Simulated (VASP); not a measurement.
VASP runs on As (a7) share one base input (PBE GGA, plane waves, VASP's PBE PAW potentials (set 64)) and change the settings named in each case.

POSCAR:
```
As
1
    3.5887030000    -1.9171760000     0.0000000000
    3.5887030000     1.9171760000     0.0000000000
    2.6522810000     0.0000000000     3.1786060000
As
2
Direct
  0.2270000000   0.2270000000   0.2270000000
  0.7776690000   0.7776690000   0.7730000000
```

### INCAR
```
SYSTEM = As
PREC = Accurate
ENCUT = 400
EDIFF = 1E-6
NELM = 100
ALGO = Normal
LREAL = .FALSE.
LASPH = .TRUE.
ISMEAR = 1
SIGMA = 0.1
GGA = PE
LMAXMIX = 4
LWAVE = .FALSE.
LCHARG = .FALSE.
ISIF = 2
```

### KPOINTS
```
Automatic
0
Gamma
 10 10 10
```

POTCAR, in this order: As (PBE.64 set). Program: vasp_std.

```
change                                         E(σ→0) (eV/atom)  pressure (GPa)  largest force (eV/Å)  −TS (eV)
---------------------------------------------  ----------------  --------------  --------------------  --------
base run                                                -4.6563            2.38                 0.612    0.0000
GGA = 91                                                -4.6743            2.58                 0.618    0.0000
IVDW = 11                                               -4.8920               ?                     ?    0.0000
GGA removed, LMIXTAU = .TRUE., METAGGA = TPSS          -12.7047               ?                     ?    0.0000
GGA removed, LMIXTAU = .TRUE., METAGGA = SCAN          -20.1822           -0.67                 0.386   -0.0002
GGA = AM                                                -4.8245           -0.92                 0.520    0.0000
GGA = RP                                                -4.2820            4.03                 0.638    0.0000
```

**Question.** Complete the blanks.

**Answer.** 
- GGA removed, LMIXTAU = .TRUE., METAGGA = TPSS, pressure (GPa): 1.46
- GGA removed, LMIXTAU = .TRUE., METAGGA = TPSS, largest force (eV/Å): 0.548
- IVDW = 11, pressure (GPa): 1.01
- IVDW = 11, largest force (eV/Å): 0.590

Energies of different potentials or functionals have different zeros.

Left out are runs that ran out of time, are held back, or changed the cell or the kind of run, fixed moments of cells without a moment, rows past the twelfth, gaps on odd meshes, pressures of charged cells and columns that move by less than the noise.

The crystal is As in a distorted a7 structure: the cell is strained and the second atom is moved off its site, which lowers the symmetry to C2/m. Nothing was relaxed, so the forces and pressures are those of this distorted cell, not of a7 arsenic at equilibrium.
